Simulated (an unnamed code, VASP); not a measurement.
# Cross-check of Te2Mo between VASP and the unnamed code

Wanted: the spread between two codes on one cell, functional and k mesh. The cell is taken from a series of runs on this material, whose earlier steps may have relaxed, scaled, displaced or heated it; both programs get it as it stands.

Program: the unnamed code. Level of theory: plane waves, with VASP 6.6.1 beside it; PBEsol. Results are calculated unless marked as measured.

### 1. The structure

The cell holds 3 atoms: 1 Mo and 2 Te. Its edges and angles: a = 3.601 Å, b = 3.601 Å, c = 30.424 Å, α = 90.0°, β = 90.0°, γ = 120.0°. Vacuum lies along c.

### 2. VASP: zone-centre phonons, PBEsol

Second derivatives magnify differences that forces hide, and they need a tight electronic threshold.

Lines of VASP's logs that name or quote its potential files are left out.

INCAR

```
SYSTEM = Te2Mo
PREC = Accurate
ENCUT = 500
EDIFF = 1E-08
NELM = 120
ISMEAR = 1
SIGMA = 0.2
LREAL = .FALSE.
ALGO = Normal
GGA = PS
NBANDS = 19
LASPH = .TRUE.
LORBIT = 11
LWAVE = .FALSE.
LCHARG = .FALSE.
ISIF = 2
IBRION = 8
GGA_COMPAT = .FALSE.
NELMDL = -8
KPAR = 2
```

POSCAR

```
Te2Mo
1.0
    3.6010829684      0.0000000000      0.0000000000
   -1.8005414842      3.1186293318      0.0000000000
    0.0000000000      0.0000000000     30.4240000000
Mo Te
1 2
Direct
    0.0000000000      0.0000000000      0.3286878780
    0.3333333333      0.6666666667      0.3873003827
    0.6666666667      0.3333333333      0.2700753733
```

KPOINTS

```
Automatic mesh
0
Gamma
15 15 1
0 0 0
```

Potentials, in the order of the species: Mo_sv and Te (PBE family, release 64).

Started as:

```bash
$ mpirun -np 2 vasp_std
```

Numbers of over 12 decimals in the logs are rounded to 6 here.

Log:

```text
[banner, memory and clock lines left out]
running    2 mpi-ranks, on    1 nodes
 distrk:  each k-point on    1 cores,    2 groups
 distr:  one band on    1 cores,    1 groups

 POSCAR found type information on POSCAR MoTe
 POSCAR found :  2 types and       3 ions
|                                                                             |
|               ----> ADVICE to this user running VASP <----                  |
|                                                                             |
|     You enforced a specific xc type in the INCAR file but a different       |
|     [... a line on the potential file left out ...]
|     I HOPE YOU KNOW WHAT YOU ARE DOING!                                     |
|                                                                             |

 LDA part: xc-table for (Slater+PW92), standard interpolation
 POSCAR, INCAR and KPOINTS ok, starting setup
 FFT: planning ... GRIDC
 FFT: planning ... GRID_SOFT
 FFT: planning ... GRID
 WAVECAR not read
 entering main loop
       N       E                     dE             d eps       ncg     rms          rms(c)
DAV:   1     0.127368631415E+03    0.12737E+03   -0.11738E+04  1458   0.952E+02
DAV:   2    -0.875496562374E+01   -0.13612E+03   -0.13370E+03  1479   0.188E+02
DAV:   3    -0.195304495999E+02   -0.10775E+02   -0.10687E+02  1440   0.463E+01
DAV:   4    -0.197654303852E+02   -0.23498E+00   -0.23418E+00  1548   0.707E+00
DAV:   5    -0.197679330724E+02   -0.25027E-02   -0.25020E-02  1390   0.819E-01
DAV:   6    -0.197679998344E+02   -0.66762E-04   -0.66761E-04  1560   0.109E-01
DAV:   7    -0.197680006449E+02   -0.81042E-06   -0.81027E-06  1389   0.124E-02
DAV:   8    -0.197680006698E+02   -0.24955E-07   -0.24486E-07  1579   0.163E-03    0.148E+01
DAV:   9    -0.193550138329E+02    0.41299E+00   -0.65374E+00  1040   0.136E+01    0.642E+00
DAV:  10    -0.193560116138E+02   -0.99778E-03   -0.72755E+00  1093   0.122E+01    0.495E+00
DAV:  11    -0.189850007215E+02    0.37101E+00   -0.17986E+00  1056   0.653E+00    0.134E+00
DAV:  12    -0.189875755330E+02   -0.25748E-02   -0.15393E-01  1296   0.201E+00    0.825E-01
DAV:  13    -0.189803633718E+02    0.72122E-02   -0.39683E-02  1143   0.110E+00    0.198E-01
DAV:  14    -0.189803319724E+02    0.31399E-04   -0.11312E-03  1247   0.199E-01    0.840E-02
[...]
DAV:  24    -0.189809404691E+02   -0.33865E-05   -0.11975E-07  1129   0.107E-03    0.503E-04
DAV:  25    -0.189809424694E+02   -0.20003E-05   -0.26256E-08   982   0.681E-04    0.541E-04
DAV:  26    -0.189809438315E+02   -0.13621E-05   -0.16244E-08  1042   0.326E-04    0.260E-04
DAV:  27    -0.189809440616E+02   -0.23005E-06    0.20747E-09   913   0.100E-04    0.197E-04
DAV:  28    -0.189809442823E+02   -0.22067E-06   -0.35389E-10   885   0.249E-04    0.870E-05
DAV:  29    -0.189809443014E+02   -0.19152E-07    0.29658E-09   780   0.490E-05    0.730E-05
DAV:  30    -0.189809443192E+02   -0.17814E-07    0.30053E-09   701   0.346E-05    0.105E-05
DAV:  31    -0.189809443216E+02   -0.24243E-08    0.30807E-09   661   0.182E-05
   1 F= -.18980944E+02 E0= -.18983832E+02  d E =0.866324E-02
 Linear response reoptimize wavefunctions to high precision
DAV:   1    -0.189809443225E+02   -0.86402E-09    0.30895E-09   726   0.856E-06
DAV:   2    -0.189809443225E+02    0.16371E-10    0.30972E-09   630   0.313E-06
DAV:   3    -0.189809443225E+02    0.30923E-10    0.31119E-09   621   0.161E-06
 Linear response DOF=           4
 Linear response progress:
  Degree of freedom:   1/  4
       N       E                     dE             d eps       ncg     rms          rms(c)
RMM:   1    -0.786611063954E+00   -0.78661E+00    0.41239E+00  2597   0.211E+01
RMM:   2    -0.585306946911E+00    0.20130E+00   -0.31140E-01  3679   0.377E+00    0.109E-01
RMM:   3    -0.586186833696E+00   -0.87989E-03   -0.57858E-03  4687   0.495E-01    0.571E-02
RMM:   4    -0.585608082093E+00    0.57875E-03   -0.46297E-04  5264   0.132E-01    0.215E-02
RMM:   5    -0.585456600825E+00    0.15148E-03   -0.74233E-05  5485   0.436E-02    0.482E-03
RMM:   6    -0.585487062970E+00   -0.30462E-04   -0.13954E-05  5287   0.152E-02    0.255E-03
RMM:   7    -0.585496469893E+00   -0.94069E-05   -0.61500E-06  5288   0.703E-03    0.112E-03
RMM:   8    -0.585510635246E+00   -0.14165E-04   -0.16915E-06  5098   0.363E-03    0.464E-04
RMM:   9    -0.585512043242E+00   -0.14080E-05   -0.12410E-11  5515   0.166E-03    0.799E-05
RMM:  10    -0.585512627365E+00   -0.58412E-06   -0.10603E-06  5868   0.851E-04    0.873E-05
RMM:  11    -0.585512952396E+00   -0.32503E-06   -0.21594E-07  5764   0.450E-04    0.764E-05
RMM:  12    -0.585514887918E+00   -0.19355E-05   -0.94822E-08  4893   0.368E-04    0.291E-05
RMM:  13    -0.585514498266E+00    0.38965E-06   -0.65677E-08  5005   0.170E-04    0.131E-05
RMM:  14    -0.585514435409E+00    0.62857E-07   -0.40290E-08  5544   0.928E-05    0.909E-06
RMM:  15    -0.585514464916E+00   -0.29507E-07   -0.64716E-09  5761   0.528E-05    0.374E-06
RMM:  16    -0.585514461817E+00    0.30982E-08    0.24219E-09  5340   0.312E-05    0.220E-06
 first order change of Fermi-energy   0.78924E-03
 force on displaced ion       1 direction 1 :  -6.625   0.000   0.000
 Linear response progress:
  Degree of freedom:   2/  4
       N       E                     dE             d eps       ncg     rms          rms(c)
RMM:   1    -0.899226403560E+00   -0.89923E+00    0.49013E+00  1076   0.218E+01
RMM:   2    -0.709065210281E+00    0.19016E+00   -0.31549E-01  1574   0.362E+00    0.143E-01
RMM:   3    -0.708911755631E+00    0.15345E-03   -0.51589E-03  1945   0.483E-01    0.789E-02
RMM:   4    -0.708065717364E+00    0.84604E-03   -0.51974E-04  2289   0.149E-01    0.462E-02
RMM:   5    -0.707706375703E+00    0.35934E-03   -0.89568E-05  2256   0.516E-02    0.104E-02
RMM:   6    -0.707731703407E+00   -0.25328E-04   -0.27147E-05  2136   0.220E-02    0.799E-03
RMM:   7    -0.707739316060E+00   -0.76127E-05   -0.11932E-05  2096   0.107E-02    0.481E-03
RMM:   8    -0.707740833242E+00   -0.15172E-05   -0.10574E-05  2459   0.453E-03    0.475E-03
RMM:   9    -0.707739287303E+00    0.15459E-05   -0.19328E-06  2404   0.210E-03    0.525E-03
RMM:  10    -0.707753405599E+00   -0.14118E-04   -0.53772E-07  1964   0.276E-03    0.899E-04
RMM:  11    -0.707760828820E+00   -0.74232E-05   -0.12405E-06  2345   0.156E-03    0.104E-03
RMM:  12    -0.707761555460E+00   -0.72664E-06   -0.78950E-07  2430   0.656E-04    0.110E-03
RMM:  13    -0.707760635973E+00    0.91949E-06    0.26252E-07  2048   0.405E-04    0.783E-04
RMM:  14    -0.707758528832E+00    0.21071E-05   -0.32240E-07  1988   0.489E-04    0.276E-04
[...]
RMM:  19    -0.707757274358E+00   -0.87800E-06   -0.45360E-08  2343   0.113E-04    0.277E-05
RMM:  20    -0.707757225496E+00    0.48862E-07   -0.58530E-08  2159   0.465E-05    0.289E-05
RMM:  21    -0.707757248574E+00   -0.23078E-07    0.29643E-09  2373   0.225E-05    0.263E-05
RMM:  22    -0.707757068839E+00    0.17973E-06   -0.11676E-09  2022   0.224E-05    0.198E-06
RMM:  23    -0.707757035627E+00    0.33212E-07   -0.62367E-09  2322   0.104E-05    0.860E-06
RMM:  24    -0.707757066094E+00   -0.30466E-07    0.72646E-10  1768   0.522E-06    0.450E-06
RMM:  25    -0.707757101207E+00   -0.35114E-07   -0.10102E-09  2136   0.540E-06    0.929E-07
RMM:  26    -0.707757094015E+00    0.71920E-08   -0.17061E-10  1450   0.220E-06    0.341E-07
 first order change of Fermi-energy  -0.36747E-02
 force on displaced ion       1 direction 3 :   0.000  -0.000 -16.403
 Linear response progress:
  Degree of freedom:   3/  4
       N       E                     dE             d eps       ncg     rms          rms(c)
RMM:   1    -0.415910868204E-01   -0.41591E-01   -0.62965E-03 10644   0.935E-01
RMM:   2    -0.382304169269E-01    0.33607E-02   -0.42512E-03  7302   0.308E-01    0.716E-02
RMM:   3    -0.382971087528E-01   -0.66692E-04   -0.29834E-04  7313   0.800E-02    0.420E-02
RMM:   4    -0.383062356361E-01   -0.91269E-05   -0.26987E-05  7688   0.255E-02    0.263E-02
RMM:   5    -0.383201330705E-01   -0.13897E-04   -0.11579E-05  7113   0.169E-02    0.283E-03
RMM:   6    -0.383135197983E-01    0.66133E-05   -0.59816E-07  7886   0.455E-03    0.885E-04
RMM:   7    -0.383099683654E-01    0.35514E-05    0.72795E-08  7764   0.117E-03    0.614E-04
RMM:   8    -0.383094277246E-01    0.54064E-06    0.30592E-08  7284   0.481E-04    0.449E-04
RMM:   9    -0.383091580993E-01    0.26963E-06    0.33198E-09  7235   0.266E-04    0.880E-05
RMM:  10    -0.383091049597E-01    0.53140E-07    0.15582E-08  8330   0.804E-05    0.444E-05
RMM:  11    -0.383090887437E-01    0.16216E-07   -0.88350E-09  7468   0.236E-05    0.705E-06
RMM:  12    -0.383090768835E-01    0.11860E-07   -0.33205E-09  7773   0.861E-06    0.387E-06
RMM:  13    -0.383090728815E-01    0.40020E-08   -0.36503E-09  7360   0.357E-06    0.587E-07
 first order change of Fermi-energy   0.18192E-03
 force on displaced ion       2 direction 1 :  -4.614  -0.000  -0.001
 Linear response progress:
  Degree of freedom:   4/  4
       N       E                     dE             d eps       ncg     rms          rms(c)
RMM:   1    -0.884184717165E-01   -0.88418E-01    0.20039E-02  2497   0.107E+00
RMM:   2    -0.840347012008E-01    0.43838E-02   -0.61834E-03  1774   0.358E-01    0.172E-01
RMM:   3    -0.839784135522E-01    0.56288E-04   -0.10256E-03  1609   0.169E-01    0.160E-01
RMM:   4    -0.839279900331E-01    0.50424E-04   -0.19407E-04  1607   0.809E-02    0.103E-01
RMM:   5    -0.839606371330E-01   -0.32647E-04   -0.90802E-05  1607   0.555E-02    0.887E-02
RMM:   6    -0.839553985531E-01    0.52386E-05   -0.78120E-05  1593   0.545E-02    0.904E-03
RMM:   7    -0.839569978714E-01   -0.15993E-05   -0.78659E-06  1825   0.148E-02    0.841E-03
RMM:   8    -0.839573868873E-01   -0.38902E-06   -0.47394E-07  1852   0.298E-03    0.999E-03
RMM:   9    -0.839540002280E-01    0.33867E-05   -0.64658E-07  1618   0.485E-03    0.752E-03
RMM:  10    -0.839558370600E-01   -0.18368E-05   -0.72975E-08  1629   0.168E-03    0.489E-03
RMM:  11    -0.839576856474E-01   -0.18486E-05    0.25603E-09  1804   0.476E-04    0.277E-03
RMM:  12    -0.839588937608E-01   -0.12081E-05   -0.75390E-08  1707   0.226E-04    0.164E-03
RMM:  13    -0.839595757284E-01   -0.68197E-06   -0.14550E-07  1738   0.241E-04    0.118E-03
RMM:  14    -0.839605709949E-01   -0.99527E-06   -0.11676E-07  1844   0.213E-04    0.289E-04
RMM:  15    -0.839607513885E-01   -0.18039E-06   -0.75051E-08  1782   0.891E-05    0.812E-05
RMM:  16    -0.839608508416E-01   -0.99453E-07    0.17919E-08  1844   0.793E-05    0.463E-05
RMM:  17    -0.839608373732E-01    0.13468E-07   -0.94536E-09  1846   0.343E-05    0.410E-05
RMM:  18    -0.839608543579E-01   -0.16985E-07   -0.35965E-08  1902   0.367E-05    0.431E-05
RMM:  19    -0.839608631097E-01   -0.87518E-08   -0.28610E-08  1829   0.152E-05    0.361E-05
 first order change of Fermi-energy  -0.21716E+00
 force on displaced ion       2 direction 3 :  -0.000  -0.000  -9.770
 Linear response finished
```

OUTCAR, selected parts (step 2):

```text
ion  position               nearest neighbor table
   1  0.000  0.000  0.329-   3 2.74   2 2.74   3 2.74   2 2.74   3 2.74   2 2.74
   2  0.333  0.667  0.387-   1 2.74   1 2.74   1 2.74
   3  0.667  0.333  0.270-   1 2.74   1 2.74   1 2.74

  LATTYP: Found a hexagonal cell.
 ALAT       =     3.6010829684
 C/A-ratio  =     8.4485695739

 Subroutine GETGRP returns: Found 12 space group operations
 (whereof  6 operations were pure point group operations)

The static configuration has the point symmetry C_3v.
 The point group associated with its full space group is D_3d.

 Found     27 irreducible k-points:

   k-points           NKPTS =     27   k-points in BZ     NKDIM =     27   number of bands    NBANDS=     19

   dimension x,y,z NGX =    28 NGY =   28 NGZ =  224
   dimension x,y,z NGXF=    56 NGYF=   56 NGZF=  448

   ENCUT  =  500.0 eV  36.75 Ry    6.06 a.u.   6.57  6.57 55.47*2*pi/ulx,y,z

   NELECT =      26.0000    total number of electrons

 k-points in reciprocal lattice and weights: Automatic mesh
   0.00000000  0.00000000  0.00000000       0.004
   0.06666667  0.00000000  0.00000000       0.027
   0.13333333 -0.00000000  0.00000000       0.027
   0.20000000 -0.00000000  0.00000000       0.027
   0.26666667 -0.00000000  0.00000000       0.027
   0.33333333  0.00000000  0.00000000       0.027
   0.40000000  0.00000000  0.00000000       0.027
   0.46666667  0.00000000  0.00000000       0.027
   0.06666667  0.06666667  0.00000000       0.027
[...]
0.33333333  0.26666667  0.00000000       0.053
   0.33333333  0.33333333  0.00000000       0.009

 average (electrostatic) potential at core
       1 -83.4363       2 -96.0631       3 -96.0631

  Total       -2.4584494     -2.4584494      0.0839634     -0.0000000      0.0000000      0.0000000
  in kB      -11.5281245    -11.5281245      0.3937200     -0.0000000      0.0000000      0.0000000
  external PRESSURE =      -7.5541763 kB  Pullay stress =       0.0000000 kB

  energy-cutoff  :      500.00
  volume of cell :      341.67
      direct lattice vectors                 reciprocal lattice vectors
     3.601082968  0.000000000  0.000000000     0.277694241  0.160326845  0.000000000
    -1.800541484  3.118629332  0.000000000     0.000000000  0.320653689  0.000000000
     0.000000000  0.000000000 30.424000000     0.000000000  0.000000000  0.032868788

 POSITION                                       TOTAL-FORCE (eV/Angst)
 -----------------------------------------------------------------------------------
      0.00000      0.00000     10.00000        -0.000000     -0.000000      0.000000
     -0.00000      2.07909     11.78323        -0.000000     -0.000000      0.026083
      1.80054      1.03954      8.21677         0.000000      0.000000     -0.026083
 -----------------------------------------------------------------------------------
    total drift:                               -0.000000     -0.000000      0.000061

 Eigenvectors and eigenvalues of the dynamical matrix
 ----------------------------------------------------

   1 f  =    7.581755 THz    47.637570 2PiTHz  252.900115 cm-1    31.355604 meV
             X         Y         Z           dx          dy          dz
      0.000000  0.000000 10.000000    -0.000000   -0.000000   -0.852588
     -0.000000  2.079086 11.783227    -0.000000   -0.000000    0.369522
      1.800541  1.039543  8.216773     0.000000   -0.000000    0.369522

   2 f  =    4.818465 THz    30.275309 2PiTHz  160.726696 cm-1    19.927562 meV
             X         Y         Z           dx          dy          dz
      0.000000  0.000000 10.000000     0.000004   -0.852592    0.000000
     -0.000000  2.079086 11.783227    -0.000002    0.369517   -0.000000
      1.800541  1.039543  8.216773    -0.000002    0.369517    0.000000

   3 f  =    4.818465 THz    30.275309 2PiTHz  160.726696 cm-1    19.927562 meV
             X         Y         Z           dx          dy          dz
      0.000000  0.000000 10.000000    -0.852592   -0.000004    0.000000
     -0.000000  2.079086 11.783227     0.369517    0.000002    0.000000
      1.800541  1.039543  8.216773     0.369517    0.000002    0.000000

   4 f  =    4.661426 THz    29.288606 2PiTHz  155.488449 cm-1    19.278102 meV
             X         Y         Z           dx          dy          dz
      0.000000  0.000000 10.000000    -0.000000   -0.000000   -0.000000
     -0.000000  2.079086 11.783227    -0.000000   -0.000000    0.707107
      1.800541  1.039543  8.216773     0.000000    0.000000   -0.707107

   5 f  =    3.366780 THz    21.154103 2PiTHz  112.303693 cm-1    13.923877 meV
             X         Y         Z           dx          dy          dz
      0.000000  0.000000 10.000000    -0.000000    0.000000    0.000000
     -0.000000  2.079086 11.783227     0.000009   -0.707107   -0.000000
      1.800541  1.039543  8.216773    -0.000009    0.707107    0.000000

   6 f  =    3.366780 THz    21.154103 2PiTHz  112.303693 cm-1    13.923877 meV
             X         Y         Z           dx          dy          dz
      0.000000  0.000000 10.000000    -0.000000    0.000000    0.000000
     -0.000000  2.079086 11.783227    -0.707107   -0.000009    0.000000
      1.800541  1.039543  8.216773     0.707107    0.000009    0.000000

   7 f/i=    0.000747 THz     0.004696 2PiTHz    0.024931 cm-1     0.003091 meV
             X         Y         Z           dx          dy          dz
      0.000000  0.000000 10.000000    -0.032919    0.521539    0.000000
     -0.000000  2.079086 11.783227    -0.037977    0.601677    0.000000
      1.800541  1.039543  8.216773    -0.037977    0.601677    0.000000

   8 f/i=    0.000747 THz     0.004696 2PiTHz    0.024931 cm-1     0.003091 meV
             X         Y         Z           dx          dy          dz
      0.000000  0.000000 10.000000    -0.521539   -0.032919   -0.000000
     -0.000000  2.079086 11.783227    -0.601677   -0.037977   -0.000000
      1.800541  1.039543  8.216773    -0.601677   -0.037977   -0.000000

   9 f/i=    0.001112 THz     0.006989 2PiTHz    0.037101 cm-1     0.004600 meV
             X         Y         Z           dx          dy          dz
      0.000000  0.000000 10.000000     0.000000    0.000000   -0.522584
     -0.000000  2.079086 11.783227     0.000000    0.000000   -0.602871
      1.800541  1.039543  8.216773     0.000000    0.000000   -0.602871

 ELASTIC MODULI CONTR FROM IONIC RELAXATION (kBar)
 Direction    XX          YY          ZZ          XY          YZ          ZX
 --------------------------------------------------------------------------------
 XX        -104.2943    -65.5234   -169.1851      0.0000     60.4154     -0.0000
 YY         -65.5234   -104.2943   -169.1851     -0.0000    -60.4154      0.0000
 ZZ        -169.1851   -169.1851   -337.1099      0.0000     -0.0000     -0.0000
 XY           0.0000     -0.0000      0.0000    -19.3854     -0.0000     51.7854
 YZ          60.4154    -60.4154     -0.0000     -0.0000   -188.2870      0.0000
 ZX          -0.0000      0.0000     -0.0000     51.7854      0.0000   -138.3372
 --------------------------------------------------------------------------------
```

(Continued in part 2 of 2.)

[Lines on the potential files, build, host, timing and source positions are cut from VASP's logs without a mark.]

[Logs are printed without paths, hosts, clocks, repeated set-up lines and the standing remarks that a program may print on its own settings, such as how far it seeks lower states.]

[Hosts, paths, dates, database ids (printed as entryN), source tags and the programs' standing remarks are cut or masked in the printed files.]

[VASP runs that did not converge can be left out without a line of their own.]
